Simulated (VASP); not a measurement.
VASP input:

INCAR:
```
# general
SYSTEM    = Lu(CoGe)2
PREC      = Accurate
ENCUT     = 400
LREAL     = .FALSE.
LASPH     = .TRUE.

# electronic loop
EDIFF     = 1E-6
NELM      = 100
ALGO      = Normal
LMAXMIX   = 6

# smearing
ISMEAR    = 1
SIGMA     = 0.1

# functional
GGA       = PE

# DFT+U
LDAU      = .TRUE.
LDAUTYPE  = 2
LDAUL     = -1 2 -1
LDAUU     = 0 2.0 0
LDAUJ     = 0 0 0
LDAUPRINT = 1

# ions
ISIF      = 2

# output
LWAVE     = .FALSE.
LCHARG    = .FALSE.
LORBIT    = 10
```

### POSCAR
```
Lu(CoGe)2
1
   -1.9406900000     1.9406900000     4.9740850000
    1.9406900000    -1.9406900000     4.9740850000
    1.9406900000     1.9406900000    -4.9740850000
Lu Co Ge
1 2 2
Direct
  0.0000000000   0.0000000000   0.0000000000
  0.7500000000   0.2500000000   0.5000000000
  0.2500000000   0.7500000000   0.5000000000
  0.3739400000   0.3739400000   0.0000000000
  0.6260600000   0.6260600000   0.0000000000
```

File KPOINTS:
```
Automatic mesh
0
Gamma
10 10 10
0 0 0
```

POTCAR, in this order: Lu_3 Co Ge_d (PBE.64 set). Program: vasp_std.

Q: Translate this PBE+U calculation to the unnamed code.

A: One equivalent input (not run):
Unnamed-code input:
```yaml
crystal:
  lattice:
    - [-1.9406900, 1.9406900, 4.9740850]
    - [1.9406900, -1.9406900, 4.9740850]
    - [1.9406900, 1.9406900, -4.9740850]
  atoms:
    - { symbol: Lu, position: [0.0000000, 0.0000000, 0.0000000] }
    - { symbol: Co, position: [0.7500000, 0.2500000, 0.5000000] }
    - { symbol: Co, position: [0.2500000, 0.7500000, 0.5000000] }
    - { symbol: Ge, position: [0.3739400, 0.3739400, 0.0000000] }
    - { symbol: Ge, position: [0.6260600, 0.6260600, 0.0000000] }
kpoints:
  mp_grid: { grid: [10, 10, 10] }
hamiltonian:
  xc: pbe
  pseudopotentials: { kind: paw }
  hubbard:
    sites:
      - { species: Co, l: d, u_eff: 2 }
scf:
  occupations: { method: methfessel_paxton, width: 0.1 }
  max_iter: 100
output: { forces: true, stress: true, eigenvalues: true }
```
What does not carry over: each code has its own PAW files, so the cut-off isn't converted (ENCUT is set for VASP's; basis.ecutwfc is left out, and the unnamed code then takes the one that its files recommend); the unnamed code stops its SCF on the density residual and VASP on the energy change (EDIFF); the +U projectors differ, so the same U acts differently.

The structure comes from a computed database's Co2LuGe2 entry (I4/mmm); how it stands against other phases isn't given here. The cell was not relaxed at this level. The run is one of a series of settings (LDAU = .TRUE., LDAUJ = 0 0 0, LDAUL = -1 2 -1, LDAUTYPE = 2, LDAUU = 0 2.0 0 against the base run), some of them coarse on purpose.
